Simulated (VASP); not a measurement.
# ZnSb (Pm-3m) in VASP: single point with r2SCAN

Aim: the single point of ZnSb with r2SCAN.

Program: VASP 6.6.1. These are calculated values, not measurements. Logs are shortened: lines on timing, memory, paths and dates and some standing lists are left out, and cuts for length are marked.

**1. The cell of the first run**

It takes space group Pm-3m (No. 221, cubic). Conventional cell: a = 3.506 Å, b = 3.506 Å, c = 3.506 Å, α = 90.00°, β = 90.00°, γ = 90.00°. Zn (site symmetry m-3m) has 8 Sb at 3.04 Å and 6 Zn at 3.51 Å within 4.0 Å. Sb (site symmetry m-3m) has 8 Zn at 3.04 Å and 6 Sb at 3.51 Å within 4.0 Å.

**2. Single point, r2SCAN**

The input, POSCAR:

```
ZnSb
1.0
    3.5057588422      0.0000000000      0.0000000000
    0.0000000000      3.5057588422      0.0000000000
    0.0000000000      0.0000000000      3.5057588422
Zn Sb
1 1
Direct
    0.0000000000      0.0000000000      0.0000000000
    0.5000000000      0.5000000000      0.5000000000
```

The input, INCAR.step1:

```
  PREC = Accurate
  ENCUT = 520
  ISMEAR = 0
  SIGMA = 0.1
  LREAL = F
  LASPH = T
  NELM = 100
  NBANDS = 16
  GGA = PE
  ALGO = Normal
  EDIFF = 1E-4
  LWAVE = T
  LCHARG = F
```

The input, INCAR.step2:

```
  PREC = Accurate
  ENCUT = 520
  EDIFF = 1E-6
  ISMEAR = 0
  SIGMA = 0.1
  LREAL = F
  LASPH = T
  NELM = 100
  ALGO = Normal
  ISIF = 2
  LWAVE = F
  LCHARG = F
  METAGGA = R2SCAN
  LMIXTAU = T
  NBANDS = 16
  ISTART = 1
```

The input, KPOINTS:

```
Automatic mesh
0
Gamma
  16 16 16
```

Potentials or basis: VASP PAW PBE potentials, release 64 (Zn, Sb).

Run with:

```
$ cat potpaw_PBE.64/Zn/POTCAR potpaw_PBE.64/Sb/POTCAR > POTCAR
$ cp INCAR.step1 INCAR
$ mpirun -np 1 vasp_std > vasp.out
$ cp INCAR.step2 INCAR
$ mpirun -np 1 vasp_std > vasp.out
```

OUTCAR:

```text
PREC = Accurate
   ENCUT = 520
   EDIFF = 1E-6
   ISMEAR = 0
   LREAL = F
   LASPH = T
   NELM = 100
   ISIF = 2
   METAGGA = R2SCAN
   ISTART = 1

 ion  position               nearest neighbor table
   1  0.000  0.000  0.000-   2 3.04   2 3.04   2 3.04   2 3.04   2 3.04   2 3.04   2 3.04   2 3.04

   2  0.500  0.500  0.500-   1 3.04   1 3.04   1 3.04   1 3.04   1 3.04   1 3.04   1 3.04   1 3.04

  LATTYP: Found a simple cubic cell.
 ALAT       =     3.5057588422

  Lattice vectors:

 A1 = (   3.5057588422,   0.0000000000,   0.0000000000)
 A2 = (   0.0000000000,   3.5057588422,   0.0000000000)
 A3 = (   0.0000000000,   0.0000000000,   3.5057588422)

Analysis of symmetry for initial positions (statically):
=====================================================================
 Subroutine PRICEL returns:
 Original cell was already a primitive cell.

 Routine SETGRP: Setting up the symmetry group for a
 simple cubic supercell.

 Subroutine GETGRP returns: Found 48 space group operations
 (whereof 48 operations were pure point group operations)
 out of a pool of 48 trial point group operations.

The static configuration has the point symmetry O_h .

Analysis of symmetry for dynamics (positions and initial velocities):
=====================================================================
 Subroutine PRICEL returns:
 Original cell was already a primitive cell.

 Routine SETGRP: Setting up the symmetry group for a
 simple cubic supercell.

 Subroutine GETGRP returns: Found 48 space group operations
 (whereof 48 operations were pure point group operations)
 out of a pool of 48 trial point group operations.

The dynamic configuration has the point symmetry O_h .

 Subroutine INISYM returns: Found 48 space group operations
 (whereof 48 operations are pure point group operations),
 and found     1 'primitive' translations

----------------------------------------------------------------------------------------

                                     Primitive cell

  volume of cell :      43.0870

  direct lattice vectors                    reciprocal lattice vectors
     3.505758842  0.000000000  0.000000000     0.285244948  0.000000000  0.000000000
     0.000000000  3.505758842  0.000000000     0.000000000  0.285244948  0.000000000
     0.000000000  0.000000000  3.505758842     0.000000000  0.000000000  0.285244948

  length of vectors
     3.505758842  3.505758842  3.505758842     0.285244948  0.285244948  0.285244948

  position of ions in fractional coordinates (direct lattice)
     0.000000000  0.000000000  0.000000000
     0.500000000  0.500000000  0.500000000

  ion indices of the primitive-cell ions
   primitive index   ion index
                 1           1
                 2           2

----------------------------------------------------------------------------------------

 KPOINTS: Automatic mesh

Automatic generation of k-mesh.
 Grid dimensions read from file:
 generate k-points for:   16   16   16

 Generating k-lattice:

  Cartesian coordinates                     Fractional coordinates (reciprocal lattice)
     0.017827809  0.000000000  0.000000000     0.062500000  0.000000000  0.000000000
     0.000000000  0.017827809  0.000000000     0.000000000  0.062500000  0.000000000
     0.000000000  0.000000000  0.017827809     0.000000000  0.000000000  0.062500000

  Length of vectors
     0.017827809  0.017827809  0.017827809

  Shift w.r.t. Gamma in fractional coordinates (k-lattice)
     0.000000000  0.000000000  0.000000000

 Subroutine IBZKPT returns following result:
 ===========================================

 Found    165 irreducible k-points:

 Following reciprocal coordinates:
            Coordinates               Weight
  0.000000  0.000000  0.000000      1.000000
  0.062500  0.000000  0.000000      6.000000
  0.125000  0.000000  0.000000      6.000000
  0.187500  0.000000  0.000000      6.000000
  0.250000  0.000000  0.000000      6.000000
  0.312500  0.000000  0.000000      6.000000
[... 16 lines left out ...]
  0.437500  0.125000  0.000000     24.000000
  0.500000  0.125000  0.000000     12.000000
 [... further k-points ...]
   k-points           NKPTS =    165   k-points in BZ     NKDIM =    165   number of bands    NBANDS=     16
   number of dos      NEDOS =    301   number of ions     NIONS =      2
   total plane-waves  NPLWV =  21952
   dimension x,y,z NGX =    28 NGY =   28 NGZ =   28
   dimension x,y,z NGXF=    56 NGYF=   56 NGZF=   56
   ions per type =               1   1
   NGX,Y,Z   is equivalent  to a cutoff of  13.28, 13.28, 13.28 a.u.
   NGXF,Y,Z  is equivalent  to a cutoff of  26.56, 26.56, 26.56 a.u.
 SYSTEM =  unknown system
   PREC   = accura    normal or accurate (medium, high low for compatibility)
   ISTART =      1    job   : 0-new  1-cont  2-samecut
   ICHARG =      0    charge: 1-file 2-atom 10-const
   ISPIN  =      1    spin polarized calculation?
   LNONCOLLINEAR =      F non collinear calculations
   LSORBIT =      F    spin-orbit coupling
   LASPH  =      T    aspherical Exc in radial PAW
   ENCUT  =  520.0 eV  38.22 Ry    6.18 a.u.   6.52  6.52  6.52*2*pi/ulx,y,z
   NELM   =    100;   NELMIN=  2; NELMDL=  0     # of ELM steps
   EDIFF  = 0.1E-05   stopping-criterion for ELM
   LREAL  =      F    real-space projection
   EDIFFG = 0.1E-04   stopping-criterion for IOM
   NSW    =      0    number of steps for IOM
   IBRION =     -1    ionic relax: 0-MD 1-quasi-New 2-CG
   NFREE  =      0    steps in history (QN), initial steepest desc. (CG)
   ISIF   =      2    stress and relaxation
   ISYM   =      2    0-nonsym 1-usesym 2-fastsym
   POTIM  = 0.5000    time-step for ionic-motion
   TEBEG  =    0.0;   TEEND  =   0.0 temperature during run
   PSTRESS=    0.0 pullay stress
   NELECT =      17.0000    total number of electrons
   NUPDOWN=      -1.0000    fix difference up-down
   EMIN   =  10.00;   EMAX   =-10.00  energy-range for DOS
   EFERMI =   0.00;   METHOD = LEGACY
   ISMEAR =     0;   SIGMA  =   0.10  broadening in eV -4-tet -1-fermi 0-gaus
   EFERMI_NEDOS =   21; number of points for ismear=-14 and -15
   IALGO  =     38    algorithm
   IMIX   =      4    mixing-type and parameters
     AMIX     =   0.40;   BMIX     =  1.00
     AMIX_MAG =   1.60;   BMIX_MAG =  1.00
  volume/ion in A,a.u.               =      21.54       145.38
  Fermi-wavevector in a.u.,A,eV,Ry     =   1.200722  2.269035 19.615970  1.441733
  Thomas-Fermi vector in A             =   2.336550
   LORBIT       =      0    0 simple, 1 ext, 2 COOP (PROOUT), +10 PAW based schemes
   METAGGA = R2SCAN    functional components
   LHFCALC =     F    Hartree Fock is set to
   AEXX    =    0.0000 exact exchange contribution
   IVDW    =     0    specifies the selected vdW correction
   LEPSILON=     F    determine dielectric tensor
   LRPA    =     F    only Hartree local field effects (RPA)
 non-spin polarized calculation
 Gauss-broadening in eV      SIGMA  =   0.10
  energy-cutoff  :      520.00
  volume of cell :       43.09
 maximum number of plane-waves:      1189
 NGX is ok and might be reduce to    28
   NGX = 13   NGY = 13   NGZ = 13

 number of electron      17.0000026 magnetization

 Free energy of the ion-electron system (eV)
  ---------------------------------------------------
  ext. energy  EPLUGINS =         0.00000000
  ---------------------------------------------------
  free energy    TOTEN  =       -33.92309387 eV

  energy without entropy =      -33.91822029  energy(sigma->0) =      -33.92065708

 E-fermi :   6.2305     XC(G=0): -11.3415

 val. band max:        6.2265352025   @ k =   0.3125   0.1875   0.1250
 cond. band min:       6.2328252540   @ k =   0.0000   0.0000   0.0000
 fundamental gap:      0.0062900514
 Fermi energy:         6.2304568265

 k-point     1 :       0.0000    0.0000    0.0000
  band No.  band energies     occupation
      1      -6.5006      2.00000
      2      -1.3691      2.00000
      3      -1.3691      2.00000
      4      -1.1653      2.00000
      5      -1.1653      2.00000
      6      -1.1653      2.00000
[... 8 lines left out ...]
     15      18.0390      0.00000
     16      20.6940      0.00000

 k-point     2 :       0.0625    0.0000    0.0000
  band No.  band energies     occupation
      1      -6.4535      2.00000
      2      -1.3680      2.00000
      3      -1.3655      2.00000
      4      -1.1706      2.00000
      5      -1.1706      2.00000
      6      -1.1651      2.00000
[... 8 lines left out ...]
     15      17.7229      0.00000
     16      20.5756      0.00000

 k-point     3 :       0.1250    0.0000    0.0000
  band No.  band energies     occupation
      1      -6.3132      2.00000
      2      -1.3648      2.00000
      3      -1.3563      2.00000
      4      -1.1857      2.00000
      5      -1.1857      2.00000
      6      -1.1647      2.00000
[... 8 lines left out ...]
     15      16.9483      0.00000
     16      19.8337      0.00000

 k-point     4 :       0.1875    0.0000    0.0000
  band No.  band energies     occupation
      1      -6.0832      2.00000
      2      -1.3601      2.00000
      3      -1.3465      2.00000
      4      -1.2078      2.00000
      5      -1.2078      2.00000
      6      -1.1641      2.00000
[... 8 lines left out ...]
     15      16.0254      0.00000
     16      18.7035      0.00000
[... 324 lines left out ...]
 k-point    22 :       0.3750    0.1250    0.0000
  band No.  band energies     occupation
      1      -4.8177      2.00000
      2      -1.4467      2.00000
      3      -1.3250      2.00000
      4      -1.2717      2.00000
      5      -1.2526      2.00000
      6      -1.1736      2.00000
[... 8 lines left out ...]
     15      17.3908      0.00000
     16      19.5651      0.00000

 k-point    23 :       0.4375    0.1250    0.0000
  band No.  band energies     occupation
      1      -4.4685      2.00000
      2      -1.5707      2.00000
      3      -1.3226      2.00000
      4      -1.2841      2.00000
      5      -1.2606      2.00000
      6      -1.1727      2.00000
[... 8 lines left out ...]
     15      16.8196      0.00000
     16      19.9314      0.00000

 k-point    24 :       0.5000    0.1250    0.0000
  band No.  band energies     occupation
      1      -4.3185      2.00000
      2      -1.6528      2.00000
      3      -1.3215      2.00000
      4      -1.2884      2.00000
      5      -1.2651      2.00000
      6      -1.1723      2.00000
[... 8 lines left out ...]
     15      16.5802      0.00000
     16      20.1394      0.00000

 [... further k-points ...]
[... 5 lines left out ...]
  --------------------------------------------------------------------------------------
  -------------------------------------------------------------------------------------
  Total        0.0278110      0.0278110      0.0278110     -0.0000000     -0.0000000     -0.0000000
  in kB        1.0341424      1.0341424      1.0341424     -0.0000000     -0.0000000     -0.0000000
  external PRESSURE =       1.0341424 kB  Pullay stress =       0.0000000 kB

 VOLUME and BASIS-vectors are now :
 -----------------------------------------------------------------------------
  energy-cutoff  :      520.00
  volume of cell :       43.09
      direct lattice vectors                 reciprocal lattice vectors
     3.505758842  0.000000000  0.000000000     0.285244948  0.000000000  0.000000000
     0.000000000  3.505758842  0.000000000     0.000000000  0.285244948  0.000000000
     0.000000000  0.000000000  3.505758842     0.000000000  0.000000000  0.285244948

 POSITION                                       TOTAL-FORCE (eV/Angst)
 -----------------------------------------------------------------------------------
      0.00000      0.00000      0.00000         0.000000      0.000000      0.000000
      1.75288      1.75288      1.75288         0.000000      0.000000      0.000000
 -----------------------------------------------------------------------------------
    total drift:                               -0.000000     -0.000000     -0.000000

  FREE ENERGIE OF THE ION-ELECTRON SYSTEM (eV)
  ---------------------------------------------------
  free  energy   TOTEN  =       -33.9230938650 eV

  energy  without entropy=      -33.9182202913  energy(sigma->0) =      -33.92065708
```

It took 6.2 min on 1 thread of Oxide Virtual Turin-like, shared host; peak memory 0.22 GiB.

What came out:

```yaml
Free_energy: -33.9231 eV
Pressure: 0.1 GPa
```

Caveat: the PAW data sets were made with another functional, which shifts forces and pressure a little; spin-orbit coupling is left out, which moves the levels of the heavy elements.
